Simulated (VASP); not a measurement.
Output of a VASP run:

File OUTCAR:
```
 ion  position               nearest neighbor table
   1  0.250  0.250  0.250-   3 2.74   3 2.74   3 2.74   3 2.74   2 3.16   2 3.16   2 3.16   2 3.16
                             2 3.16   2 3.16
   2  0.750  0.750  0.750-   3 2.74   3 2.74   3 2.74   3 2.74   1 3.16   1 3.16   1 3.16   1 3.16
                             1 3.16   1 3.16
   3  0.000  0.000  0.000-   2 2.74   2 2.74   2 2.74   1 2.74   2 2.74   1 2.74   1 2.74   1 2.74
  LATTYP: Found a face centered cubic cell.
 ALAT       =     6.3212139400
 Subroutine PRICEL returns:
 Original cell was already a primitive cell.
 Subroutine GETGRP returns: Found 48 space group operations
The static configuration has the point symmetry O_h .
The dynamic configuration has the point symmetry O_h .
 Subroutine INISYM returns: Found 48 space group operations
 Subroutine IBZKPT returns following result:
 Found     16 irreducible k-points:

 Following reciprocal coordinates:
            Coordinates               Weight
  0.000000  0.000000  0.000000      1.000000
  0.166667  0.000000  0.000000      8.000000
  0.333333  0.000000  0.000000      8.000000
  0.500000  0.000000  0.000000      4.000000
  0.166667  0.166667  0.000000      6.000000
  0.333333  0.166667  0.000000     24.000000
  0.500000  0.166667  0.000000     24.000000
 -0.333333  0.166667  0.000000     24.000000
 -0.166667  0.166667  0.000000     12.000000
  0.333333  0.333333  0.000000      6.000000
  0.500000  0.333333  0.000000     24.000000
 -0.333333  0.333333  0.000000     12.000000
  0.500000  0.500000  0.000000      3.000000
  0.500000  0.333333  0.166667     24.000000
 -0.333333  0.333333  0.166667     24.000000
 -0.333333  0.500000  0.166667     12.000000
   k-points           NKPTS =     16   k-points in BZ     NKDIM =     16   number of bands    NBANDS=      8
   number of dos      NEDOS =    301   number of ions     NIONS =      3
   total plane-waves  NPLWV =  46656
   dimension x,y,z NGX =    36 NGY =   36 NGZ =   36
   dimension x,y,z NGXF=    72 NGYF=   72 NGZF=   72
   ions per type =               2   1
   PREC   = accura    normal or accurate (medium, high low for compatibility)
   ISTART =      0    job   : 0-new  1-cont  2-samecut
   ICHARG =      2    charge: 1-file 2-atom 10-const
   ISPIN  =      1    spin polarized calculation?
   LNONCOLLINEAR =      F non collinear calculations
   LSORBIT =      F    spin-orbit coupling
   INIWAV =      1    electr: 0-lowe 1-rand  2-diag
   ENCUT  =  520.0 eV  38.22 Ry    6.18 a.u.   8.31  8.31  8.31*2*pi/ulx,y,z
   NELM   =    100;   NELMIN=  2; NELMDL= -5     # of ELM steps
   EDIFF  = 0.1E-05   stopping-criterion for ELM
   LREAL  =      F    real-space projection
   NLSPLINE    = F    spline interpolate recip. space projectors
   LMAXMIX     =    2 max onsite mixed and CHGCAR
   VOSKOWN=      0    Vosko Wilk Nusair interpolation
   EDIFFG = -.2E-01   stopping-criterion for IOM
   NSW    =     60    number of steps for IOM
   NBLOCK =      1;   KBLOCK =     60    inner block; outer block
   IBRION =      2    ionic relax: 0-MD 1-quasi-New 2-CG
   NFREE  =      1    steps in history (QN), initial steepest desc. (CG)
   ISIF   =      3    stress and relaxation
   ISYM   =      2    0-nonsym 1-usesym 2-fastsym
   TEIN   =    0.0    initial temperature
   TEBEG  =    0.0;   TEEND  =   0.0 temperature during run
   SMASS  =  -3.00    Nose mass-parameter (am)
   PSTRESS=    0.0 pullay stress
   NELECT =       8.0000    total number of electrons
   EFERMI =   0.00;   METHOD = LEGACY
   ISMEAR =     0;   SIGMA  =   0.05  broadening in eV -4-tet -1-fermi 0-gaus
   IALGO  =     38    algorithm
   LDIAG  =      T    sub-space diagonalisation (order eigenvalues)
   IMIX   =      4    mixing-type and parameters
     AMIX     =   0.40;   BMIX     =  1.00
     AMIX_MAG =   1.60;   BMIX_MAG =  1.00
     AMIN     =   0.10
   GGA     = MK    functional components
   VOSKOWN =     0    Vosko Wilk Nusair interpolation
   LHFCALC =     F    Hartree Fock is set to
   LHFONE  =     F    Hartree Fock one center treatment
   AEXX    =    0.0000 exact exchange contribution
...
```

**OSZICAR**
```
       N       E                     dE             d eps       ncg     rms          rms(c)
DAV:   1     0.930957902134E+01    0.93096E+01   -0.28232E+03   256   0.728E+02
DAV:   2    -0.553201157297E+01   -0.14842E+02   -0.13725E+02   360   0.653E+01
DAV:   3    -0.599791383701E+01   -0.46590E+00   -0.46590E+00   336   0.119E+01
DAV:   4    -0.600212997703E+01   -0.42161E-02   -0.42161E-02   416   0.117E+00
DAV:   5    -0.600213293311E+01   -0.29561E-05   -0.29561E-05   304   0.309E-02    0.338E+00
DAV:   6    -0.549447910143E+01    0.50765E+00   -0.13359E+00   280   0.489E+00    0.185E+00
DAV:   7    -0.543406522154E+01    0.60414E-01   -0.41862E-01   312   0.295E+00    0.922E-01
DAV:   8    -0.543676215492E+01   -0.26969E-02   -0.10479E-02   288   0.900E-01    0.196E-01
DAV:   9    -0.543676254826E+01   -0.39334E-06   -0.10371E-04   376   0.773E-02    0.127E-01
DAV:  10    -0.543681756566E+01   -0.55017E-04   -0.13005E-04   288   0.755E-02    0.333E-02
DAV:  11    -0.543681375923E+01    0.38064E-05   -0.81830E-06   320   0.145E-02    0.143E-02
DAV:  12    -0.543681312703E+01    0.63220E-06   -0.90163E-06   288   0.142E-02
   1 F= -.54368131E+01 E0= -.54368076E+01  d E =-.543681E+01
       N       E                     dE             d eps       ncg     rms          rms(c)
DAV:   1    -0.543781269781E+01   -0.99894E-03   -0.11079E-02   304   0.587E-01    0.886E-02
DAV:   2    -0.543746837490E+01    0.34432E-03   -0.97561E-04   272   0.150E-01    0.458E-02
DAV:   3    -0.543740783687E+01    0.60538E-04   -0.30633E-04   304   0.789E-02    0.965E-03
DAV:   4    -0.543740377957E+01    0.40573E-05   -0.76624E-06   304   0.210E-02    0.623E-03
DAV:   5    -0.543740164912E+01    0.21305E-05   -0.53653E-07   136   0.715E-03    0.211E-03
DAV:   6    -0.543740172014E+01   -0.71026E-07   -0.46601E-08   152   0.187E-03
   2 F= -.54374017E+01 E0= -.54373979E+01  d E =-.588593E-03
```

OUTCAR:
```
------------------------ aborting loop because EDIFF is reached ----------------------------------------
  FORCE on cell =-STRESS in cart. coord.  units (eV):
  Direction    XX          YY          ZZ          XY          YZ          ZX
  --------------------------------------------------------------------------------------
  Total       -0.0151619     -0.0151619     -0.0151619      0.0000000     -0.0000000      0.0000000
  in kB       -0.3816279     -0.3816279     -0.3816279      0.0000000     -0.0000000      0.0000000
  external PRESSURE =      -0.3816279 kB  Pullay stress =       0.0000000 kB
  volume of cell :       63.65
      direct lattice vectors                 reciprocal lattice vectors
     0.000000000  3.169067563  3.169067563    -0.157775115  0.157775115  0.157775115
     3.169067563 -0.000000000  3.169067563     0.157775115 -0.157775115  0.157775115
     3.169067563  3.169067563  0.000000000     0.157775115  0.157775115 -0.157775115
  FREE ENERGIE OF THE ION-ELECTRON SYSTEM (eV)
  ---------------------------------------------------
  free  energy   TOTEN  =        -5.4374017201 eV

  energy  without entropy=       -5.4373941092  energy(sigma->0) =       -5.43739791

 reached required accuracy - stopping structural energy minimisation
```
(Selected blocks of OUTCAR.)

**POSCAR**
```
Mg2Si
1
   -0.0000000000     3.1606069700     3.1606069700
    3.1606069700    -0.0000000000     3.1606069700
    3.1606069700     3.1606069700     0.0000000000
Mg Si
2 1
Direct
  0.2500000000   0.2500000000   0.2500000000
  0.7500000000   0.7500000000   0.7500000000
  1.0000000000   0.0000000000   1.0000000000
```

### Question
Reconstruct the remaining input files.

### Answer
Several could match; the one computed here: the input of the run itself, rev-vdW-DF2, plane waves, VASP's PBE PAW potentials (set 64).

INCAR:
```
NELM  =  100
ZAB_VDW  =  -1.8867
PREC  =  Accurate
AGGAC  =  0.0
ALGO  =  Normal   # blocked Davidson
PARAM2  =  0.7114
LCHARG  =  .False.
GGA  =  MK
EDIFFG  =  -0.02   # ionic stop
SYSTEM  =  Mg2Si
IBRION  =  2   # conjugate gradients
SIGMA  =  0.05
LWAVE  =  .False.
LUSE_VDW  =  .True.
ISIF  =  3
EDIFF  =  1E-6   # SCF stop (eV)
ENCUT  =  520   # plane-wave cut-off (eV)
ISMEAR  =  0
NSW  =  60
LREAL  =  .False.   # projection in real space or not
LASPH  =  .True.   # aspherical one-centre terms
PARAM1  =  0.1234568
```

KPOINTS:
```
kpoints
0
gamma
6 6 6
0 0 0
```

POTCAR, in this order: Mg Si (PBE.64 set). Program: vasp_std.

The compound is Mg2Si in the antifluorite structure. This run relaxes it. Symmetry was kept, so distortions that lower it aren't found.
